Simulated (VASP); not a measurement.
# TaWN (an interface model) in VASP: a series of runs, part 2 of 2

VASP 6.6.1.

### 3 Single point, PBEsol

INCAR reads:

```
ALGO = Fast ; DIPOL = 0.5 0.5 0.460
EDIFF = 1E-6 ; ENCUT = 520
GGA = PS ; IDIPOL = 3
ISIF = 2 ; ISMEAR = 1
LASPH = True ; LCHARG = False
LDIPOL = True ; LREAL = False
LWAVE = False ; NBANDS = 72
NELM = 100 ; PREC = Accurate
SIGMA = 0.1
```

KPOINTS reads:

```
k-points
0
Gamma
  8 8 1
```

POSCAR reads:

```
TaWN
1.0
    3.0934661976      0.0000000000      0.0000000000
    0.0000000000      3.0934661976      0.0000000000
    0.0000000000      0.0000000000     25.7779452435
Ta N W
4 4 4
Direct
    0.0000000000      0.0000000000      0.2327571086
    0.5000000000      0.5000000000      0.3208865360
    1.0000000000      1.0000000000      0.3993814851
    0.5000000000      0.5000000000      0.4965993667
    0.5000000000      0.5000000000      0.2327571086
    0.0000000000      1.0000000000      0.3113513449
    0.5000000000      0.5000000000      0.4099808711
    0.0000000000      1.0000000000      0.4838264799
    0.0000000000      0.0000000000      0.5676609605
    0.5000000000      0.5000000000      0.6274563871
    1.0000000000      0.0000000000      0.6917888645
    0.5000000000      0.5000000000      0.7475978871
```

Potentials or basis: VASP PAW PBE potentials, release 64 (Ta_pv, N, W_sv).

Launch:

```
$ cat potpaw_PBE.64/Ta_pv/POTCAR potpaw_PBE.64/N/POTCAR potpaw_PBE.64/W_sv/POTCAR > POTCAR
$ mpirun -np 1 vasp_std > vasp.out
```

OUTCAR:

```text
EDIFF = 1E-6
   ENCUT = 520
   GGA = PS
   ISIF = 2
   ISMEAR = 1
   LASPH = True
   LREAL = False
   NELM = 100
   PREC = Accurate

 ion  position               nearest neighbor table
   1  0.000  0.000  0.233-   6 2.03   5 2.19   5 2.19   5 2.19   5 2.19   2 3.15   2 3.15   2 3.15
                             2 3.15
   2  0.500  0.500  0.321-   6 2.20   6 2.20   6 2.20   6 2.20   5 2.27   7 2.30   3 2.98   3 2.98
                             3 2.98   3 2.98   1 3.15   1 3.15   1 3.15   1 3.15
   3  0.000  0.000  0.399-   8 2.18   7 2.20   7 2.20   7 2.20   7 2.20   6 2.27   2 2.98   2 2.98
                             2 2.98   2 2.98   4 3.33   4 3.33   4 3.33   4 3.33
   4  0.500  0.500  0.497-   8 2.21   8 2.21   8 2.21   8 2.21   7 2.23   9 2.85   9 2.85   9 2.85
                             9 2.85   3 3.33   3 3.33   3 3.33   3 3.33  10 3.37
   5  0.500  0.500  0.233-   1 2.19   1 2.19   1 2.19   1 2.19   2 2.27
   6  0.000  0.000  0.311-   1 2.03   2 2.20   2 2.20   2 2.20   2 2.20   3 2.27
   7  0.500  0.500  0.410-   3 2.20   3 2.20   3 2.20   3 2.20   4 2.23   2 2.30
   8  0.000  0.000  0.484-   9 2.16   3 2.18   4 2.21   4 2.21   4 2.21   4 2.21
   9  0.000  0.000  0.568-   8 2.16  10 2.68  10 2.68  10 2.68  10 2.68   4 2.85   4 2.85   4 2.85
                             4 2.85  11 3.20
  10  0.500  0.500  0.627-   9 2.68   9 2.68   9 2.68   9 2.68  11 2.74  11 2.74  11 2.74  11 2.74
                            12 3.10   4 3.37
[... 1344 lines left out ...]
  -------------------------------------------------------------------------------------
  Total       -5.2377281     -5.2377281      0.7979188      0.0000000     -0.0000000      0.0000000
  in kB      -34.0184471    -34.0184471      5.1823915      0.0000000     -0.0000000      0.0000000
  external PRESSURE =     -20.9515009 kB  Pullay stress =       0.0000000 kB

 VOLUME and BASIS-vectors are now :
 -----------------------------------------------------------------------------
  energy-cutoff  :      520.00
  volume of cell :      246.68
      direct lattice vectors                 reciprocal lattice vectors
     3.093466198  0.000000000  0.000000000     0.323261977  0.000000000  0.000000000
     0.000000000  3.093466198  0.000000000     0.000000000  0.323261977  0.000000000
     0.000000000  0.000000000 25.777945243     0.000000000  0.000000000  0.038792851

 POSITION                                       TOTAL-FORCE (eV/Angst)
 -----------------------------------------------------------------------------------
      0.00000      0.00000      6.00000        -0.000000      0.000000      0.567416
      1.54673      1.54673      8.27180        -0.000000     -0.000000      0.014687
      0.00000      0.00000     10.29523        -0.000000      0.000000     -0.018654
      1.54673      1.54673     12.80131        -0.000000      0.000000      0.005414
      1.54673      1.54673      6.00000        -0.000000     -0.000000     -0.652957
      0.00000      0.00000      8.02600        -0.000000      0.000000      0.007330
      1.54673      1.54673     10.56846        -0.000000      0.000000      0.025159
      0.00000      0.00000     12.47205         0.000000      0.000000     -0.039292
      0.00000      0.00000     14.63313         0.000000      0.000000      0.031923
      1.54673      1.54673     16.17454         0.000000      0.000000      0.009556
      0.00000      0.00000     17.83290        -0.000000      0.000000     -0.023038
      1.54673      1.54673     19.27154        -0.000000      0.000000      0.072456
 -----------------------------------------------------------------------------------
    total drift:                                0.000000     -0.000000     -0.002135

  FREE ENERGIE OF THE ION-ELECTRON SYSTEM (eV)
  ---------------------------------------------------
  free  energy   TOTEN  =      -144.6638769357 eV

  energy  without entropy=     -144.6586675786  energy(sigma->0) =     -144.66214048

 vacuum level on the upper side and lower side of the slab         8.100         7.675
```

OSZICAR:

```text
N       E                     dE             d eps       ncg     rms          rms(c)
DAV:   1     0.149141192137E+04    0.14914E+04   -0.70530E+04  2280   0.171E+03
DAV:   2    -0.510518606494E+02   -0.15425E+04   -0.15068E+04  2400   0.538E+02
DAV:   3    -0.156165635121E+03   -0.10511E+03   -0.10282E+03  2744   0.135E+02
[... 29 lines left out ...]
RMM:  33    -0.144663846983E+03   -0.19908E-04   -0.36625E-05  2657   0.114E-02    0.147E-02
RMM:  34    -0.144663855232E+03   -0.82487E-05   -0.10089E-05  2072   0.610E-03    0.750E-03
RMM:  35    -0.144663869524E+03   -0.14292E-04   -0.72387E-06  2135   0.553E-03    0.660E-03
RMM:  36    -0.144663878087E+03   -0.85633E-05   -0.44075E-06  1782   0.362E-03    0.873E-03
RMM:  37    -0.144663876373E+03    0.17146E-05   -0.14122E-06  1590   0.254E-03    0.342E-03
RMM:  38    -0.144663876936E+03   -0.56312E-06   -0.84220E-07  1349   0.193E-03
   1 F= -.14466388E+03 E0= -.14466214E+03  d E =-.520936E-02
```

stdout:

```text
POSCAR found type information on POSCAR TaN W
 POSCAR found :  3 types and      12 ions
 scaLAPACK will be used
 -----------------------------------------------------------------------------
|                                                                             |
|                                                                             |
|     You enforced a specific xc type in the INCAR file but a different       |
|     I HOPE YOU KNOW WHAT YOU ARE DOING!                                     |
|                                                                             |
 -----------------------------------------------------------------------------

 LDA part: xc-table for (Slater+PW92), standard interpolation
 POSCAR, INCAR and KPOINTS ok, starting setup
 FFT: planning ... GRIDC
 FFT: planning ... GRID_SOFT
 FFT: planning ... GRID
 WAVECAR not read
 entering main loop
```

It took 9.3 min on 1 thread of Intel Xeon Platinum 8488C (Sapphire Rapids), shared host; peak memory 0.46 GiB.

What came out:

```yaml
Free_energy: -144.6639 eV
Largest_force: 0.653 eV/Å
Band_gap_on_the_k_mesh: none (metal or under the smearing width)
```

Forces on the atoms (eV/Å):
```
Ta   0.000  0.000  0.567
Ta   0.000  0.000  0.015
Ta   0.000  0.000 -0.019
Ta   0.000  0.000  0.005
N    0.000  0.000 -0.653
N    0.000  0.000  0.007
N    0.000  0.000  0.025
N    0.000  0.000 -0.039
W    0.000  0.000  0.032
W    0.000  0.000  0.010
W    0.000  0.000 -0.023
W    0.000  0.000  0.072
```

Levels at points of the mesh, in eV from the Fermi level:
```csv
k point,band 57,band 58,band 59,band 60,band 61,band 62
"(0.00, 0.00, 0.00)",-0.87,-0.87,-0.70,-0.49,-0.42,-0.42
"(0.50, 0.00, 0.00)",-0.26,0.06,0.56,0.57,0.77,1.17
"(0.50, 0.50, 0.00)",-0.58,-0.58,-0.38,-0.38,2.25,2.26
```

Caveat: the PAW data sets were made with another functional, which shifts forces and pressure a little. The run has no spin-orbit coupling, so splittings on Ta, W are missing.
